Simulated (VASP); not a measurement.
All values below come from PBE GGA, VASP's PBE PAW potentials (set 64) (plane waves; VASP 6.6.1).

Input for VASP

### KPOINTS
```
Automatic mesh
0
Gamma
5 5 1
0 0 0
```

POSCAR:
```
InSe
1
    4.2175300000     0.0000000000     0.0000000000
   -2.1087650000     3.6524880000     0.0000000000
    0.0000000000     0.0000000000    19.4062830000
In Se
2 2
Direct
  0.6666670000   0.3333330000   0.4258490000
  0.6666670000   0.3333330000   0.5741510000
  0.3333330000   0.6666670000   0.3607080000
  0.3333330000   0.6666670000   0.6392920000
```

INCAR:
```
# general
SYSTEM   = InSe
PREC     = Accurate
ENCUT    = 300
LREAL    = F   # projection in real space or not
LASPH    = T   # aspherical one-centre terms

# electronic loop
EDIFF    = 1E-8   # SCF stop (eV)
NELM     = 100   # most electronic steps
ALGO     = Normal   # blocked Davidson
LMAXMIX  = 4   # l cut-off of mixed one-centre charges

# smearing
ISMEAR   = -1   # Fermi-Dirac
SIGMA    = 0.136

# functional
GGA      = PE   # PBE

# ions
IBRION   = 8   # DFPT with symmetry
NSW      = 1
ISIF     = 2   # forces and stress, cell fixed

# output
LWAVE    = F
LCHARG   = F

# other
LEPSILON = T
```

POTCAR, in this order: In_d Se (PBE.64 set). Program: vasp_std.

What VASP printed:

### OSZICAR
```
...
RMM:  23    -0.527142716238E+00    0.63185E-05    0.39048E-06   203   0.256E-04    0.198E-04
RMM:  24    -0.527147781350E+00   -0.50651E-05   -0.42527E-05   158   0.252E-04    0.130E-04
RMM:  25    -0.527135911017E+00    0.11870E-04    0.80075E-05   239   0.281E-04    0.247E-05
RMM:  26    -0.527155883849E+00   -0.19973E-04   -0.13058E-04   108   0.213E-04    0.575E-05
RMM:  27    -0.527142413449E+00    0.13470E-04    0.12569E-05   101   0.215E-04    0.410E-05
RMM:  28    -0.527144471270E+00   -0.20578E-05   -0.50790E-06    99   0.218E-04    0.198E-05
RMM:  29    -0.527137897622E+00    0.65736E-05    0.59516E-05    95   0.219E-04    0.137E-05
RMM:  30    -0.527155203149E+00   -0.17306E-04   -0.12148E-04    91   0.217E-04    0.782E-06
 Linear response DOF=           4
 Linear response progress:
  Degree of freedom:   1/  4
       N       E                     dE             d eps       ncg     rms          rms(c)
RMM:   1    -0.229164329434E+00   -0.22916E+00   -0.13640E-01   882   0.455E+00
RMM:   2    -0.231317449948E+00   -0.21531E-02   -0.13633E-02   927   0.939E-01    0.952E-02
RMM:   3    -0.231201336705E+00    0.11611E-03   -0.17186E-03  1068   0.301E-01    0.369E-02
RMM:   4    -0.231051008872E+00    0.15033E-03   -0.14168E-04  1070   0.960E-02    0.285E-02
RMM:   5    -0.230955696310E+00    0.95313E-04   -0.31864E-05  1098   0.373E-02    0.475E-03
RMM:   6    -0.230930964907E+00    0.24731E-04   -0.73434E-06  1157   0.147E-02    0.203E-03
RMM:   7    -0.230931355397E+00   -0.39049E-06   -0.29972E-06  1181   0.511E-03    0.165E-03
RMM:   8    -0.230931973197E+00   -0.61780E-06   -0.11382E-06  1120   0.255E-03    0.671E-04
RMM:   9    -0.230933782942E+00   -0.18097E-05   -0.76044E-07  1197   0.121E-03    0.144E-04
RMM:  10    -0.230933398027E+00    0.38491E-06    0.34811E-07  1322   0.648E-04    0.929E-05
RMM:  11    -0.230933449599E+00   -0.51572E-07   -0.27901E-07  1382   0.400E-04    0.638E-05
RMM:  12    -0.230933529431E+00   -0.79832E-07    0.14085E-07  1412   0.271E-04    0.484E-05
RMM:  13    -0.230933520795E+00    0.86358E-08    0.80265E-08  1454   0.202E-04    0.656E-05
 Linear response progress:
  Degree of freedom:   2/  4
       N       E                     dE             d eps       ncg     rms          rms(c)
RMM:   1    -0.244684727745E+00   -0.24468E+00   -0.13087E-01   324   0.467E+00
RMM:   2    -0.246920334533E+00   -0.22356E-02   -0.20507E-02   346   0.111E+00    0.123E-01
RMM:   3    -0.246629120527E+00    0.29121E-03   -0.21886E-03   409   0.375E-01    0.565E-02
RMM:   4    -0.246360777511E+00    0.26834E-03   -0.23404E-04   417   0.108E-01    0.382E-02
RMM:   5    -0.246154919313E+00    0.20586E-03   -0.44261E-05   403   0.476E-02    0.149E-02
RMM:   6    -0.246090929906E+00    0.63989E-04   -0.14407E-05   420   0.248E-02    0.485E-03
RMM:   7    -0.246115509372E+00   -0.24579E-04   -0.11383E-05   432   0.870E-03    0.290E-03
RMM:   8    -0.246120054918E+00   -0.45455E-05   -0.35720E-06   437   0.422E-03    0.172E-03
RMM:   9    -0.246122324547E+00   -0.22696E-05   -0.13735E-06   436   0.166E-03    0.168E-03
RMM:  10    -0.246121363802E+00    0.96075E-06   -0.22105E-06   422   0.800E-04    0.295E-03
RMM:  11    -0.246121543776E+00   -0.17997E-06    0.74562E-07   362   0.914E-04    0.724E-04
RMM:  12    -0.246121525856E+00    0.17921E-07   -0.95225E-09   439   0.376E-04    0.639E-04
RMM:  13    -0.246121686618E+00   -0.16076E-06   -0.38303E-07   430   0.296E-04    0.250E-04
RMM:  14    -0.246121913806E+00   -0.22719E-06    0.41874E-07   442   0.319E-04    0.259E-04
RMM:  15    -0.246121948433E+00   -0.34627E-07   -0.39417E-07   423   0.136E-04    0.232E-04
RMM:  16    -0.246121911299E+00    0.37134E-07   -0.14976E-07   435   0.114E-04    0.167E-04
RMM:  17    -0.246121885461E+00    0.25838E-07   -0.25640E-07   418   0.790E-05    0.895E-05
RMM:  18    -0.246121868623E+00    0.16838E-07   -0.36440E-07   457   0.678E-05    0.421E-05
RMM:  19    -0.246121872781E+00   -0.41580E-08   -0.43979E-07   429   0.618E-05    0.203E-05
RMM:  20    -0.246121852046E+00    0.20735E-07   -0.26403E-07   450   0.594E-05    0.369E-06
RMM:  21    -0.246121850274E+00    0.17720E-08   -0.23935E-07   406   0.570E-05    0.164E-06
RMM:  22    -0.246121845705E+00    0.45689E-08   -0.19378E-07   388   0.563E-05    0.190E-06
RMM:  23    -0.246121845250E+00    0.45516E-09   -0.19256E-07   367   0.559E-05    0.215E-06
RMM:  24    -0.246121837829E+00    0.74213E-08   -0.11089E-07   321   0.555E-05    0.121E-06
RMM:  25    -0.246121832404E+00    0.54250E-08   -0.50750E-08   322   0.554E-05    0.624E-07
 Linear response progress:
  Degree of freedom:   3/  4
       N       E                     dE             d eps       ncg     rms          rms(c)
RMM:   1    -0.815838043529E-01   -0.81584E-01    0.89748E-02  1167   0.145E+00
RMM:   2    -0.799964670447E-01    0.15873E-02   -0.15394E-03   876   0.445E-01    0.103E-01
RMM:   3    -0.804519906763E-01   -0.45552E-03   -0.86791E-04  1103   0.179E-01    0.439E-02
RMM:   4    -0.806356301108E-01   -0.18364E-03   -0.13482E-04  1100   0.620E-02    0.155E-02
RMM:   5    -0.807082382931E-01   -0.72608E-04   -0.13341E-05  1109   0.221E-02    0.641E-03
RMM:   6    -0.807024754401E-01    0.57629E-05    0.11757E-06  1138   0.833E-03    0.193E-03
RMM:   7    -0.807041847887E-01   -0.17093E-05   -0.38368E-06  1166   0.266E-03    0.929E-04
RMM:   8    -0.807067678847E-01   -0.25831E-05    0.49856E-07  1099   0.106E-03    0.378E-04
RMM:   9    -0.807079342598E-01   -0.11664E-05    0.41060E-07  1146   0.540E-04    0.112E-04
RMM:  10    -0.807078002855E-01    0.13397E-06    0.33660E-07  1205   0.200E-04    0.483E-05
RMM:  11    -0.807078195589E-01   -0.19273E-07   -0.12230E-08  1223   0.902E-05    0.163E-05
RMM:  12    -0.807078358253E-01   -0.16266E-07    0.67093E-08  1273   0.637E-05    0.124E-05
RMM:  13    -0.807078527802E-01   -0.16955E-07    0.92126E-08  1228   0.551E-05    0.297E-06
RMM:  14    -0.807078512785E-01    0.15017E-08    0.95435E-08  1225   0.498E-05    0.253E-06
 Linear response progress:
  Degree of freedom:   4/  4
       N       E                     dE             d eps       ncg     rms          rms(c)
RMM:   1    -0.105336241651E+00   -0.10534E+00    0.91556E-02   430   0.143E+00
RMM:   2    -0.104083121397E+00    0.12531E-02   -0.18923E-03   341   0.403E-01    0.989E-02
RMM:   3    -0.104102231669E+00   -0.19110E-04   -0.55152E-04   419   0.160E-01    0.409E-02
RMM:   4    -0.104095744876E+00    0.64868E-05   -0.32353E-05   430   0.514E-02    0.206E-02
RMM:   5    -0.104093594937E+00    0.21499E-05   -0.26747E-05   426   0.277E-02    0.865E-03
RMM:   6    -0.104075995636E+00    0.17599E-04    0.83479E-07   412   0.113E-02    0.456E-03
RMM:   7    -0.104071843018E+00    0.41526E-05    0.42130E-06   421   0.367E-03    0.351E-03
RMM:   8    -0.104072352653E+00   -0.50964E-06    0.49164E-07   406   0.173E-03    0.103E-03
RMM:   9    -0.104071702107E+00    0.65055E-06    0.15734E-06   422   0.136E-03    0.241E-04
RMM:  10    -0.104072152177E+00   -0.45007E-06   -0.77378E-09   436   0.575E-04    0.401E-04
RMM:  11    -0.104072187037E+00   -0.34860E-07    0.28896E-07   405   0.379E-04    0.138E-04
RMM:  12    -0.104072270264E+00   -0.83226E-07    0.12534E-07   422   0.135E-04    0.697E-05
RMM:  13    -0.104072855649E+00   -0.58539E-06    0.64388E-09   430   0.449E-04    0.115E-04
RMM:  14    -0.104072873708E+00   -0.18058E-07   -0.15086E-08   426   0.613E-05    0.102E-04
RMM:  15    -0.104072944045E+00   -0.70337E-07    0.14037E-07   376   0.741E-05    0.315E-05
RMM:  16    -0.104072941254E+00    0.27909E-08   -0.99514E-09   444   0.348E-05    0.164E-05
 Linear response finished
```

File OUTCAR:
```
------------------------ aborting loop because EDIFF is reached ----------------------------------------

 HEAD OF MICROSCOPIC STATIC DIELECTRIC TENSOR (INDEPENDENT PARTICLE, excluding Hartree and local field effects)
 ------------------------------------------------------
           4.909719     0.000000     0.000000
           0.000000     4.909719     0.000000
           0.000000    -0.000000     4.724870
 ------------------------------------------------------

 MACROSCOPIC STATIC DIELECTRIC TENSOR (including local field effects in DFT)
 ------------------------------------------------------
           4.623116    -0.000000     0.000000
          -0.000000     4.623115     0.000000
           0.000000     0.000000     1.612168
 ------------------------------------------------------

 PIEZOELECTRIC TENSOR (including local field effects)  for field in x, y, z        (e  Angst)
          XX          YY          ZZ          XY          YZ          ZX
  --------------------------------------------------------------------------------
  x     0.00000    -0.00000     0.00000    -5.28383     0.00000     0.00000
  y    -5.28383     5.28383    -0.00000     0.00000     0.00000     0.00000
  z     0.00000     0.00000     0.00000    -0.00000     0.00000     0.00000

 PIEZOELECTRIC TENSOR (including local field effects)  for field in x, y, z        (C/m^2)
          XX          YY          ZZ          XY          YZ          ZX
  --------------------------------------------------------------------------------
  x     0.00000    -0.00000     0.00000    -0.28318     0.00000     0.00000
  y    -0.28318     0.28318    -0.00000     0.00000     0.00000     0.00000
  z     0.00000     0.00000     0.00000    -0.00000     0.00000     0.00000

 BORN EFFECTIVE CHARGES (including local field effects) (in |e|, cummulative output)
 ---------------------------------------------------------------------------------
 ion    1
    1     2.67089    -0.00000     0.00000
    2     0.00000     2.67089    -0.00000
    3     0.00000     0.00000     0.24025
 ion    2
    1     2.67089    -0.00000     0.00000
    2     0.00000     2.67089     0.00000
    3     0.00000    -0.00000     0.24025
 ion    3
    1    -2.67089     0.00000     0.00000
    2     0.00000    -2.67089     0.00000
    3     0.00000     0.00000    -0.24025
 ion    4
    1    -2.67089     0.00000     0.00000
    2     0.00000    -2.67089     0.00000
    3     0.00000     0.00000    -0.24025

   1 f  =    5.921912 THz    37.208473 2PiTHz  197.533734 cm-1    24.491051 meV
             X         Y         Z           dx          dy          dz
      2.108767  1.217495  8.264146     0.000000    0.000000    0.586913
      2.108767  1.217495 11.142137     0.000000    0.000000   -0.586913
     -0.000002  2.434993  7.000002    -0.000000   -0.000000   -0.394377
     -0.000002  2.434993 12.406281    -0.000000   -0.000000    0.394377

   2 f  =    5.186058 THz    32.584965 2PiTHz  172.988284 cm-1    21.447804 meV
             X         Y         Z           dx          dy          dz
      2.108767  1.217495  8.264146     0.000000    0.000000    0.451003
      2.108767  1.217495 11.142137     0.000000    0.000000    0.451003
     -0.000002  2.434993  7.000002    -0.000000   -0.000000   -0.544607
     -0.000002  2.434993 12.406281    -0.000000   -0.000000   -0.544607

   3 f  =    4.370015 THz    27.457615 2PiTHz  145.768014 cm-1    18.072922 meV
             X         Y         Z           dx          dy          dz
      2.108767  1.217495  8.264146    -0.455833    0.000000   -0.000000
      2.108767  1.217495 11.142137    -0.455833    0.000000    0.000000
     -0.000002  2.434993  7.000002     0.540571   -0.000000   -0.000000
     -0.000002  2.434993 12.406281     0.540571   -0.000000   -0.000000

   4 f  =    4.370015 THz    27.457614 2PiTHz  145.768009 cm-1    18.072922 meV
             X         Y         Z           dx          dy          dz
      2.108767  1.217495  8.264146    -0.000000   -0.455833    0.000000
      2.108767  1.217495 11.142137    -0.000000   -0.455833    0.000000
     -0.000002  2.434993  7.000002     0.000000    0.540571   -0.000000
     -0.000002  2.434993 12.406281     0.000000    0.540571   -0.000000

   5 f  =    4.253560 THz    26.725908 2PiTHz  141.883501 cm-1    17.591304 meV
             X         Y         Z           dx          dy          dz
      2.108767  1.217495  8.264146     0.447584   -0.000000   -0.000000
      2.108767  1.217495 11.142137    -0.447584    0.000000    0.000000
     -0.000002  2.434993  7.000002    -0.547420    0.000000   -0.000000
     -0.000002  2.434993 12.406281     0.547420   -0.000000   -0.000000

   6 f  =    4.253560 THz    26.725907 2PiTHz  141.883497 cm-1    17.591304 meV
             X         Y         Z           dx          dy          dz
      2.108767  1.217495  8.264146     0.000000    0.447584    0.000000
      2.108767  1.217495 11.142137    -0.000000   -0.447584    0.000000
     -0.000002  2.434993  7.000002    -0.000000   -0.547420   -0.000000
     -0.000002  2.434993 12.406281     0.000000    0.547420   -0.000000

   7 f  =    2.712758 THz    17.044764 2PiTHz   90.487882 cm-1    11.219062 meV
             X         Y         Z           dx          dy          dz
      2.108767  1.217495  8.264146     0.000000   -0.000000   -0.394377
      2.108767  1.217495 11.142137    -0.000000    0.000000    0.394377
     -0.000002  2.434993  7.000002     0.000000   -0.000000   -0.586913
     -0.000002  2.434993 12.406281     0.000000    0.000000    0.586913

   8 f  =    1.227551 THz     7.712929 2PiTHz   40.946684 cm-1     5.076740 meV
             X         Y         Z           dx          dy          dz
      2.108767  1.217495  8.264146    -0.547420   -0.000000   -0.000000
      2.108767  1.217495 11.142137     0.547420    0.000000   -0.000000
     -0.000002  2.434993  7.000002    -0.447584   -0.000000   -0.000000
     -0.000002  2.434993 12.406281     0.447584    0.000000   -0.000000

   9 f  =    1.227551 THz     7.712928 2PiTHz   40.946683 cm-1     5.076739 meV
             X         Y         Z           dx          dy          dz
      2.108767  1.217495  8.264146    -0.000000    0.547420    0.000000
      2.108767  1.217495 11.142137     0.000000   -0.547420    0.000000
     -0.000002  2.434993  7.000002    -0.000000    0.447584    0.000000
...
```
(Selected blocks of OUTCAR.)

At this cut-off the stress carries a Pulay error, which pulls relaxed volumes low. The cell holds a wide vacuum, so values per volume refer to the whole cell. The dielectric response may not be converged in the k-mesh; for small gaps it tends to come out too large.

The cell is a sheet with vacuum, built from a generated structure.
